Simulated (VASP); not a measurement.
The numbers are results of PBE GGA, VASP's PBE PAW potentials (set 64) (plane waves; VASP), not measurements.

VASP input:

### POSCAR
```
Co37 less a layer
1
    7.4768003189     0.0000000000     0.0000000000
    3.7383996630     6.4750988496     0.0000000000
    0.0000000000     0.0000000000    19.8989827471
Co
28
Direct
  0.0000000000   0.0000000000   0.4493910000
  0.3333330000   0.0000000000   0.4493910000
  0.6666670000   0.0000000000   0.4493910000
  0.0000000000   0.3333330000   0.4493910000
  0.3333330000   0.3333330000   0.4493910000
  0.6666670000   0.3333330000   0.4493910000
  0.0000000000   0.6666670000   0.4493910000
  0.3333330000   0.6666670000   0.4493910000
  0.6666670000   0.6666670000   0.4493910000
 -0.1111110000   0.2222220000   0.5506090000
  0.2222220000   0.2222220000   0.5506090000
  0.5555560000   0.2222220000   0.5506090000
 -0.1111110000   0.5555560000   0.5506090000
  0.2222220000   0.5555560000   0.5506090000
  0.5555560000   0.5555560000   0.5506090000
 -0.1111110000   0.8888890000   0.5506090000
  0.2222220000   0.8888890000   0.5506090000
  0.5555560000   0.8888890000   0.5506090000
  0.0000000000   0.0000000000   0.6518280000
  0.3333330000   0.0000000000   0.6518280000
  0.6666670000   0.0000000000   0.6518280000
  0.0000000000   0.3333330000   0.6518280000
  0.3333330000   0.3333330000   0.6518280000
  0.6666670000   0.3333330000   0.6518280000
  0.0000000000   0.6666670000   0.6518280000
  0.3333330000   0.6666670000   0.6518280000
  0.6666670000   0.6666670000   0.6518280000
  0.4444440000   0.4444440000   0.7295400000
```

KPOINTS:
```
Regular mesh
0
Monkhorst-Pack
 2 2 1
0 0 0
```

INCAR:
```
SYSTEM = Co37 less a layer
PREC = Normal; ENCUT = 400; LREAL = Auto
LASPH = .True.; ISYM = 0
EDIFF = 1E-5; NELM = 100; NELMIN = 4
ALGO = Fast; LMAXMIX = 4
ISMEAR = 1; SIGMA = 0.1
GGA = PE
MAGMOM = 1.7 1.7 1.7 1.7 1.7 1.7 1.7 1.7 1.7 1.7 1.7 1.7 1.7 1.7 1.7 1.7 1.7 1.7 1.7 1.7 1.7 1.7 1.7 1.7 1.7 1.7 1.7 1.7
ISPIN = 2
IBRION = 2; NSW = 60; ISIF = 2
EDIFFG = -0.03
LWAVE = .False.; LCHARG = .False.; LORBIT = 10
```

POTCAR, in this order: Co (PBE.64 set). Program: vasp_std.

What VASP printed:

File OUTCAR:
```
 ion  position               nearest neighbor table
   1  0.000  0.000  0.449-  16 2.48  10 2.48  17 2.48   7 2.49   4 2.49   3 2.49   2 2.49   8 2.49
                             6 2.49
   2  0.333  0.000  0.449-  17 2.48  11 2.48  18 2.48   8 2.49   5 2.49   1 2.49   4 2.49   9 2.49
                             3 2.49
   3  0.667  0.000  0.449-  18 2.48  12 2.48  16 2.48   9 2.49   6 2.49   1 2.49   7 2.49   5 2.49
                             2 2.49
   4  0.000  0.333  0.449-  10 2.48  11 2.48  13 2.48   1 2.49   6 2.49   5 2.49   2 2.49   9 2.49
                             7 2.49
   5  0.333  0.333  0.449-  11 2.48  14 2.48  12 2.48   2 2.49   4 2.49   7 2.49   3 2.49   8 2.49
                             6 2.49
   6  0.667  0.333  0.449-  12 2.48  10 2.48  15 2.48   3 2.49   4 2.49   1 2.49   9 2.49   5 2.49
                             8 2.49
   7  0.000  0.667  0.449-  13 2.48  16 2.48  14 2.48   1 2.49   9 2.49   8 2.49   3 2.49   5 2.49
                             4 2.49
   8  0.333  0.667  0.449-  14 2.48  17 2.48  15 2.48   2 2.49   7 2.49   1 2.49   5 2.49   9 2.49
                             6 2.49
   9  0.667  0.667  0.449-  15 2.48  18 2.48  13 2.48   3 2.49   7 2.49   4 2.49   2 2.49   6 2.49
                             8 2.49
  10  0.889  0.222  0.551-   4 2.48   1 2.48   6 2.48  22 2.48  19 2.48  24 2.48  16 2.49  12 2.49
                            11 2.49  17 2.49  15 2.49  13 2.49
  11  0.222  0.222  0.551-   5 2.48   2 2.48   4 2.48  23 2.48  20 2.48  22 2.48  17 2.49  10 2.49
                            13 2.49  18 2.49  14 2.49  12 2.49
  12  0.556  0.222  0.551-   6 2.48   3 2.48   5 2.48  24 2.48  21 2.48  23 2.48  18 2.49  10 2.49
                            16 2.49  15 2.49  11 2.49  14 2.49
...
```

File OSZICAR:
```
...
RMM:   4    -0.182733852592E+03   -0.78973E-02   -0.25589E-02  4236   0.678E-01    0.204E+00
RMM:   5    -0.182715356603E+03    0.18496E-01   -0.11473E-02  4218   0.481E-01    0.358E-01
RMM:   6    -0.182715977222E+03   -0.62062E-03   -0.40896E-03  4939   0.205E-01    0.345E-01
RMM:   7    -0.182715318103E+03    0.65912E-03   -0.84345E-04  4226   0.113E-01    0.233E-01
RMM:   8    -0.182715275455E+03    0.42649E-04   -0.72784E-04  4207   0.108E-01    0.311E-01
RMM:   9    -0.182714772065E+03    0.50339E-03   -0.67665E-04  4222   0.103E-01    0.265E-01
RMM:  10    -0.182714564107E+03    0.20796E-03   -0.43633E-04  4218   0.888E-02    0.137E-01
RMM:  11    -0.182714678744E+03   -0.11464E-03   -0.13185E-04  4195   0.461E-02    0.124E-01
RMM:  12    -0.182714690721E+03   -0.11977E-04   -0.58242E-05  3925   0.336E-02    0.218E-02
RMM:  13    -0.182714835739E+03   -0.14502E-03   -0.13405E-05  2454   0.127E-02    0.321E-02
RMM:  14    -0.182714875758E+03   -0.40019E-04   -0.81665E-06  2335   0.127E-02    0.115E-02
RMM:  15    -0.182715029108E+03   -0.15335E-03   -0.40835E-06  2358   0.707E-03    0.190E-02
RMM:  16    -0.182715128779E+03   -0.99671E-04   -0.30280E-06  2350   0.710E-03    0.845E-03
RMM:  17    -0.182715214939E+03   -0.86160E-04   -0.16120E-06  2320   0.433E-03    0.126E-02
RMM:  18    -0.182715346786E+03   -0.13185E-03   -0.14952E-06  2347   0.429E-03    0.383E-03
RMM:  19    -0.182715464118E+03   -0.11733E-03   -0.11425E-06  2321   0.286E-03    0.699E-03
RMM:  20    -0.182715540983E+03   -0.76865E-04   -0.73357E-07  2291   0.295E-03    0.339E-03
RMM:  21    -0.182715631549E+03   -0.90566E-04   -0.69318E-07  1940   0.212E-03    0.564E-03
RMM:  22    -0.182715712154E+03   -0.80605E-04   -0.70452E-07  1971   0.221E-03    0.220E-03
RMM:  23    -0.182715784852E+03   -0.72698E-04   -0.73987E-07  1980   0.215E-03    0.401E-03
RMM:  24    -0.182715839019E+03   -0.54167E-04   -0.76601E-07  2224   0.233E-03    0.141E-03
RMM:  25    -0.182715869092E+03   -0.30073E-04   -0.49793E-07  1700   0.187E-03    0.188E-03
RMM:  26    -0.182715875771E+03   -0.66789E-05   -0.12733E-07  1172   0.157E-03
   9 F= -.18271588E+03 E0= -.18271730E+03  d E =-.913250E-02  mag=    49.1077
       N       E                     dE             d eps       ncg     rms          rms(c)
DAV:   1    -0.182708490387E+03    0.73787E-02   -0.26311E+00  4305   0.363E+00    0.811E-01
RMM:   2    -0.182738206339E+03   -0.29716E-01   -0.52966E-02  4231   0.101E+00    0.241E+00
RMM:   3    -0.182723629573E+03    0.14577E-01   -0.37210E-02  4212   0.837E-01    0.131E+00
RMM:   4    -0.182725040793E+03   -0.14112E-02   -0.98332E-03  4242   0.425E-01    0.127E+00
RMM:   5    -0.182718098880E+03    0.69419E-02   -0.43536E-03  4219   0.295E-01    0.228E-01
RMM:   6    -0.182718280838E+03   -0.18196E-03   -0.15314E-03  4945   0.125E-01    0.220E-01
RMM:   7    -0.182718020901E+03    0.25994E-03   -0.30568E-04  4203   0.671E-02    0.150E-01
RMM:   8    -0.182717976706E+03    0.44196E-04   -0.27687E-04  4207   0.674E-02    0.182E-01
RMM:   9    -0.182717764711E+03    0.21200E-03   -0.24339E-04  4203   0.612E-02    0.156E-01
RMM:  10    -0.182717697078E+03    0.67633E-04   -0.15779E-04  4200   0.532E-02    0.888E-02
RMM:  11    -0.182717727100E+03   -0.30022E-04   -0.49442E-05  3832   0.286E-02    0.737E-02
RMM:  12    -0.182717731615E+03   -0.45151E-05   -0.20000E-05  2441   0.195E-02
  10 F= -.18271773E+03 E0= -.18271908E+03  d E =-.109883E-01  mag=    49.1070
       N       E                     dE             d eps       ncg     rms          rms(c)
DAV:   1    -0.182717748968E+03   -0.21868E-04   -0.19839E-02  4308   0.315E-01    0.728E-02
RMM:   2    -0.182718119561E+03   -0.37059E-03   -0.46378E-04  4232   0.919E-02    0.258E-01
RMM:   3    -0.182717926337E+03    0.19322E-03   -0.32698E-04  4200   0.795E-02    0.106E-01
RMM:   4    -0.182717985874E+03   -0.59536E-04   -0.88265E-05  4176   0.388E-02    0.127E-01
RMM:   5    -0.182717938063E+03    0.47811E-04   -0.42463E-05  3699   0.296E-02    0.223E-02
RMM:   6    -0.182717948337E+03   -0.10274E-04   -0.10423E-05  2274   0.116E-02    0.173E-02
RMM:   7    -0.182717987908E+03   -0.39571E-04   -0.48925E-06  2268   0.100E-02    0.163E-02
RMM:   8    -0.182718007236E+03   -0.19328E-04   -0.23175E-06  2259   0.649E-03    0.124E-02
RMM:   9    -0.182718073542E+03   -0.66307E-04   -0.22205E-06  2319   0.571E-03    0.158E-02
RMM:  10    -0.182718094865E+03   -0.21322E-04   -0.15852E-06  2289   0.540E-03    0.824E-03
RMM:  11    -0.182718131034E+03   -0.36170E-04   -0.71108E-07  2281   0.301E-03    0.924E-03
RMM:  12    -0.182718141322E+03   -0.10287E-04   -0.32761E-07  2115   0.249E-03    0.197E-03
RMM:  13    -0.182718168384E+03   -0.27062E-04   -0.77889E-08   649   0.124E-03    0.304E-03
RMM:  14    -0.182718179164E+03   -0.10780E-04   -0.34925E-08   575   0.114E-03    0.153E-03
RMM:  15    -0.182718198533E+03   -0.19369E-04   -0.11204E-07   725   0.138E-03    0.193E-03
RMM:  16    -0.182718228834E+03   -0.30301E-04   -0.35957E-07  1363   0.177E-03    0.110E-03
RMM:  17    -0.182718245034E+03   -0.16200E-04   -0.11840E-07   805   0.138E-03    0.162E-03
RMM:  18    -0.182718258522E+03   -0.13489E-04   -0.94699E-08   671   0.140E-03    0.756E-04
RMM:  19    -0.182718284872E+03   -0.26350E-04   -0.54591E-07  1525   0.177E-03    0.115E-03
RMM:  20    -0.182718292603E+03   -0.77312E-05   -0.11990E-07   727   0.134E-03
  11 F= -.18271829E+03 E0= -.18271964E+03  d E =-.115493E-01  mag=    49.1067
       N       E                     dE             d eps       ncg     rms          rms(c)
DAV:   1    -0.182716743421E+03    0.15415E-02   -0.73941E-01  4347   0.193E+00    0.443E-01
RMM:   2    -0.182724636109E+03   -0.78927E-02   -0.14800E-02  4230   0.532E-01    0.139E+00
RMM:   3    -0.182721012138E+03    0.36240E-02   -0.10665E-02  4212   0.431E-01    0.829E-01
RMM:   4    -0.182721073555E+03   -0.61417E-04   -0.29307E-03  4233   0.228E-01    0.631E-01
RMM:   5    -0.182719617090E+03    0.14565E-02   -0.11178E-03  4226   0.149E-01    0.101E-01
RMM:   6    -0.182719667389E+03   -0.50299E-04   -0.40183E-04  4853   0.643E-02    0.109E-01
RMM:   7    -0.182719606675E+03    0.60713E-04   -0.91004E-05  4177   0.376E-02    0.823E-02
RMM:   8    -0.182719602428E+03    0.42474E-05   -0.68723E-05  4116   0.339E-02
  12 F= -.18271960E+03 E0= -.18272101E+03  d E =-.130982E-02  mag=    49.1066
       N       E                     dE             d eps       ncg     rms          rms(c)
DAV:   1    -0.182719442178E+03    0.16450E-03   -0.69265E-02  4326   0.603E-01    0.165E-01
RMM:   2    -0.182721859048E+03   -0.24169E-02   -0.27434E-03  4216   0.211E-01    0.831E-01
RMM:   3    -0.182719719296E+03    0.21398E-02   -0.20770E-03  4207   0.197E-01    0.177E-01
RMM:   4    -0.182719983055E+03   -0.26376E-03   -0.46859E-04  4206   0.852E-02    0.272E-01
RMM:   5    -0.182719711173E+03    0.27188E-03   -0.20716E-04  4199   0.668E-02    0.729E-02
RMM:   6    -0.182719698971E+03    0.12202E-04   -0.46189E-05  3997   0.253E-02    0.253E-02
RMM:   7    -0.182719709834E+03   -0.10863E-04   -0.16176E-05  2316   0.161E-02    0.455E-02
RMM:   8    -0.182719710874E+03   -0.10397E-05   -0.13712E-05  2288   0.163E-02
  13 F= -.18271971E+03 E0= -.18272110E+03  d E =-.141827E-02  mag=    49.1066
       N       E                     dE             d eps       ncg     rms          rms(c)
DAV:   1    -0.182719082831E+03    0.62700E-03   -0.32413E-01  4284   0.128E+00    0.309E-01
RMM:   2    -0.182724999337E+03   -0.59165E-02   -0.85163E-03  4227   0.402E-01    0.124E+00
RMM:   3    -0.182720505287E+03    0.44941E-02   -0.60920E-03  4212   0.332E-01    0.416E-01
RMM:   4    -0.182720718029E+03   -0.21274E-03   -0.11768E-03  4229   0.145E-01    0.368E-01
RMM:   5    -0.182720284139E+03    0.43389E-03   -0.49743E-04  4203   0.101E-01    0.663E-02
RMM:   6    -0.182720304753E+03   -0.20614E-04   -0.16993E-04  4838   0.419E-02    0.804E-02
RMM:   7    -0.182720280724E+03    0.24029E-04   -0.37134E-05  3430   0.237E-02    0.570E-02
RMM:   8    -0.182720273389E+03    0.73347E-05   -0.28916E-05  2930   0.222E-02
  14 F= -.18272027E+03 E0= -.18272162E+03  d E =-.562515E-03  mag=    49.1066
```

**OUTCAR**
```
------------------------ aborting loop because EDIFF is reached ----------------------------------------
  FORCE on cell =-STRESS in cart. coord.  units (eV):
  Direction    XX          YY          ZZ          XY          YZ          ZX
  --------------------------------------------------------------------------------------
  Total      -11.0399284    -11.0935306     -0.6150200      0.0464373      0.0025013      0.0043182
  in kB      -18.3604694    -18.4496150     -1.0228378      0.0772297      0.0041599      0.0071816
  external PRESSURE =     -12.6109741 kB  Pullay stress =       0.0000000 kB
  volume of cell :      963.37
      direct lattice vectors                 reciprocal lattice vectors
     7.476800319  0.000000000  0.000000000     0.133747052 -0.077218888  0.000000000
     3.738399663  6.475098850  0.000000000     0.000000000  0.154437797  0.000000000
     0.000000000  0.000000000 19.898982747     0.000000000  0.000000000  0.050253825
 POSITION                                       TOTAL-FORCE (eV/Angst)
 -----------------------------------------------------------------------------------
      0.00120      0.00069      8.95536        -0.019503     -0.011261     -0.015454
      2.48968      0.00128      8.96411         0.004757     -0.000959     -0.006778
      4.98473      0.00067      8.98759         0.003720     -0.005468     -0.011731
      1.24595      2.15548      8.96411         0.001548      0.004598     -0.006777
      3.73901      2.15872      8.97830        -0.011514     -0.006648      0.007230
      6.23014      2.15833      8.97873        -0.000348      0.000896     -0.003062
      2.49295      4.31656      8.98759        -0.002874      0.005956     -0.011731
      4.98424      4.31629      8.97874         0.000603     -0.000750     -0.003058
      7.47587      4.31619      8.99093         0.017039      0.009838      0.001714
      7.48167      1.43564     10.91840        -0.006224     -0.000535     -0.001474
      2.48648      1.43557     10.92176         0.007040      0.004066     -0.001293
      4.98384      1.43911     10.95146        -0.004776     -0.007679      0.000917
      8.72549      3.59605     10.95709        -0.004850      0.001295     -0.004142
      3.73822      3.59658     10.95146        -0.009038     -0.000297      0.000916
      6.23152      3.59777     10.95252        -0.000082     -0.000047     -0.011164
      9.97070      5.75659     10.95363         0.006587      0.003802     -0.005284
      4.98413      5.76150     10.91841        -0.003577     -0.005121     -0.001478
      7.47701      5.75847     10.95709        -0.001306     -0.004848     -0.004140
     11.21459      6.47475     12.91647         0.000938      0.000544     -0.001004
      6.22924      6.47423     12.91586         0.003213     -0.000073     -0.007077
      4.98537      0.00078     12.94048         0.005321     -0.000259      0.004863
      8.72147      2.15756     12.91585         0.001541      0.002816     -0.007076
      3.69302      2.13216     12.96043        -0.004535     -0.002619      0.024354
      6.27149      2.13260     12.95398         0.007927     -0.004666      0.018454
      2.49336      4.31706     12.94048         0.002440      0.004733      0.004869
      4.98263      4.36497     12.95398        -0.000076      0.009201      0.018450
      7.47565      4.31607     12.93802         0.001521      0.000875      0.000605
      4.99252      2.88244     14.64154         0.004505      0.002612      0.020352
 -----------------------------------------------------------------------------------
    total drift:                               -0.012196     -0.007047     -0.050164
  FREE ENERGIE OF THE ION-ELECTRON SYSTEM (eV)
  ---------------------------------------------------
  free  energy   TOTEN  =      -182.7202733892 eV

  energy  without entropy=     -182.7243236347  energy(sigma->0) =     -182.72162347

 total charge

# of ion       s       p       d       tot
------------------------------------------
    1        0.485   0.408   7.237   8.129
    2        0.485   0.409   7.238   8.132
    3        0.485   0.409   7.240   8.134
    4        0.485   0.409   7.238   8.132
    5        0.485   0.410   7.240   8.136
    6        0.485   0.411   7.240   8.136
    7        0.485   0.409   7.240   8.134
    8        0.485   0.411   7.240   8.136
    9        0.485   0.409   7.239   8.134
   10        0.497   0.541   7.269   8.307
   11        0.497   0.542   7.269   8.308
   12        0.494   0.532   7.259   8.285
   13        0.493   0.540   7.267   8.300
   14        0.494   0.532   7.259   8.285
   15        0.495   0.532   7.260   8.287
   16        0.493   0.539   7.266   8.298
   17        0.497   0.541   7.269   8.307
   18        0.493   0.540   7.267   8.300
   19        0.486   0.420   7.230   8.136
   20        0.486   0.420   7.230   8.136
   21        0.477   0.410   7.227   8.113
   22        0.486   0.420   7.230   8.136
   23        0.498   0.475   7.239   8.213
   24        0.500   0.478   7.241   8.219
   25        0.477   0.410   7.227   8.113
   26        0.500   0.478   7.241   8.219
   27        0.477   0.410   7.227   8.114
   28        0.501   0.196   7.276   7.973
--------------------------------------------------
tot         13.709  12.643 202.901 229.254

 magnetization (x)

# of ion       s       p       d       tot
------------------------------------------
    1       -0.010  -0.039   1.815   1.766
    2       -0.010  -0.039   1.814   1.765
    3       -0.010  -0.039   1.810   1.761
    4       -0.010  -0.039   1.814   1.765
    5       -0.010  -0.036   1.798   1.752
    6       -0.010  -0.036   1.799   1.753
    7       -0.010  -0.039   1.810   1.761
    8       -0.010  -0.036   1.799   1.753
    9       -0.010  -0.039   1.810   1.762
   10       -0.012  -0.047   1.775   1.717
   11       -0.012  -0.047   1.774   1.716
   12       -0.009  -0.047   1.812   1.756
   13       -0.012  -0.047   1.790   1.731
   14       -0.009  -0.047   1.812   1.756
   15       -0.009  -0.047   1.812   1.755
   16       -0.012  -0.047   1.792   1.732
   17       -0.012  -0.047   1.775   1.717
   18       -0.012  -0.047   1.790   1.731
   19       -0.009  -0.042   1.842   1.791
   20       -0.009  -0.042   1.842   1.791
   21       -0.008  -0.037   1.844   1.800
...
```
(Selected blocks of OUTCAR.)

### CONTCAR
```
Co37 less a layer
   1.00000000000000
     7.4768003188999996    0.0000000000000000    0.0000000000000000
     3.7383996630000000    6.4750988496000002    0.0000000000000000
     0.0000000000000000    0.0000000000000000   19.8989827470999998
  Co
    28
Direct
     0.0001068202605791    0.0001066541036361    0.4500408481570884
     0.3328882606686416    0.0001974701126668    0.4504808185176526
     0.6666405678593691    0.0001041843861782    0.4516606923456845
     0.0001975485328029    0.3328882761513745    0.4504808497580697
     0.3333874516798390    0.3333875171149528    0.4511940661572479
     0.6665988645331186    0.3333277050227775    0.4512157520695728
     0.0001042494486532    0.6666405556420167    0.4516607674482547
     0.3333277347286044    0.6665987721015417    0.4512159610977049
     0.6665834688364251    0.6665834962932565    0.4518285225458878
     0.8897924478092843    0.2217168008288388    0.5486915666286276
     0.2217064823727408    0.2217063109992146    0.5488603811748998
     0.5554481893043467    0.2222524285265975    0.5503527006448597
     0.8893253931101844    0.5553661733350843    0.5506356841413619
     0.2222523998491651    0.5554481211079170    0.5503528402838025
     0.5556319922196116    0.5556318257021523    0.5504060259849372
     0.8890345636127945    0.8890346874112320    0.5504618693916240
     0.2217167903919243    0.8897926268600415    0.5486916870788818
     0.5553659867571715    0.8893255416148895    0.5506357087244507
     0.9999458377528969    0.9999458710193008    0.6491020975398216
     0.3332094303041306    0.9998660989799097    0.6490713377586156
     0.6667179180646357    0.0001199422347271    0.6503088004214418
     0.9998662210193006    0.3332092280989610    0.6490710766181227
     0.3292867603468069    0.3292862639557393    0.6513112427765839
     0.6741163482727413    0.3293533235585565    0.6509870221939715
     0.0001201173254751    0.6667177570971811    0.6503088247401132
     0.3293534556179700    0.6741165819313801    0.6509869501041511
     0.6665638640413327    0.6665636752328036    0.6501847440989151
     0.4451558352794622    0.4451571105770813    0.7357931615976723
```

The cell holds a wide vacuum, so values per volume refer to the whole cell.

The cell is a thin slab with vacuum, built from Co (hcp): a Co adatom sits in a threefold hollow site of the close-packed face, as one end of a hop between hollow sites.
